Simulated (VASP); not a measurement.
A convergence study with VASP on SnSe2 (atoms displaced from the space group 164 structure): a few settings are varied, all else stays as given below, so the limit is that of these other settings. The cell's lengths are 1 % over those of the tabulated start and one atom is moved, so it is off equilibrium.

```xyz
3
Lattice="1.9241 -3.3326 0.0000 1.9241 3.3326 0.0000 0.0000 0.0000 6.2014" Properties=species:S:1:pos:R:3 pbc="T T T"
Sn     0.0000     0.0000     0.0000
Se     1.9241     1.1109     1.5503
Se     1.9846    -1.1109     4.6510
```

Computed with PBE GGA, VASP's PBE PAW potentials (set 64) (plane waves; VASP 6.6.1). The last row used: LREAL = Auto, 600 eV cut-off, 6×6×3 Γ-centred mesh, Gaussian smearing of 0.050 eV, potentials Sn_d Se.

```json
[
 {"setting": "ENCUT = 300, LREAL = .FALSE., PREC = Normal", "E (eV/atom)": "-3.9315", "pressure (GPa)": "3.04", "largest force (eV/Å)": "0.490", "plane waves": "948"},
 {"setting": "ENCUT = 400, LREAL = .FALSE., PREC = Normal", "E (eV/atom)": "-3.9321", "pressure (GPa)": "3.13", "largest force (eV/Å)": "0.489", "plane waves": "1454"},
 {"setting": "ENCUT = 500, LREAL = .FALSE., PREC = Normal", "E (eV/atom)": "-3.9321", "pressure (GPa)": "3.17", "largest force (eV/Å)": "0.488", "plane waves": "2029"},
 {"setting": "ENCUT = 600, LREAL = .FALSE., PREC = Normal", "E (eV/atom)": "-3.9321", "pressure (GPa)": "3.18", "largest force (eV/Å)": "0.488", "plane waves": "2683"},
 {"setting": "ENCUT = 500, LREAL = .FALSE., PREC = Accurate", "E (eV/atom)": "-3.9322", "pressure (GPa)": "3.17", "largest force (eV/Å)": "0.488", "plane waves": "2029"},
 {"setting": "ENCUT = 600, LREAL = .FALSE., PREC = Accurate", "E (eV/atom)": "-3.9321", "pressure (GPa)": "3.19", "largest force (eV/Å)": "0.488", "plane waves": "2683"},
 {"setting": "ENCUT = 300, LREAL = Auto, PREC = Normal", "E (eV/atom)": "-3.9314", "pressure (GPa)": "3.05", "largest force (eV/Å)": "0.490", "plane waves": "948"},
 {"setting": "ENCUT = 400, LREAL = Auto, PREC = Normal", "E (eV/atom)": "-3.9322", "pressure (GPa)": "3.01", "largest force (eV/Å)": "0.490", "plane waves": "1454"},
 {"setting": "ENCUT = 500, LREAL = Auto, PREC = Normal", "E (eV/atom)": "-3.9337", "pressure (GPa)": "3.12", "largest force (eV/Å)": "0.489", "plane waves": "2029"},
 {"setting": "ENCUT = 600, LREAL = Auto, PREC = Normal", "E (eV/atom)": "-3.9342", "pressure (GPa)": "3.09", "largest force (eV/Å)": "0.483", "plane waves": "2683"},
 {"setting": "ENCUT = 300, LREAL = Auto, PREC = Accurate", "E (eV/atom)": "-3.9320", "pressure (GPa)": "3.03", "largest force (eV/Å)": "0.490", "plane waves": "948"},
 {"setting": "ENCUT = 400, LREAL = Auto, PREC = Accurate", "E (eV/atom)": "-3.9322", "pressure (GPa)": "(withheld)", "largest force (eV/Å)": "0.488", "plane waves": "1454"},
 {"setting": "ENCUT = 500, LREAL = Auto, PREC = Accurate", "E (eV/atom)": "-3.9324", "pressure (GPa)": "3.17", "largest force (eV/Å)": "0.489", "plane waves": "2029"},
 {"setting": "ENCUT = 600, LREAL = Auto, PREC = Accurate", "E (eV/atom)": "-3.9339", "pressure (GPa)": "3.18", "largest force (eV/Å)": "0.488", "plane waves": "2683"}
]
```

### Question
Some entries are withheld; supply them.

### Answer

- ENCUT = 400, LREAL = Auto, PREC = Accurate, pressure (GPa): 3.11

Left out are rungs that failed or repeat a setting and relaxations that didn't move; long series are thinned to 24 rows.

The compound is SnSe2 in the 1T layered structure. The cell was not relaxed at this level, it is distorted from the ideal structure.
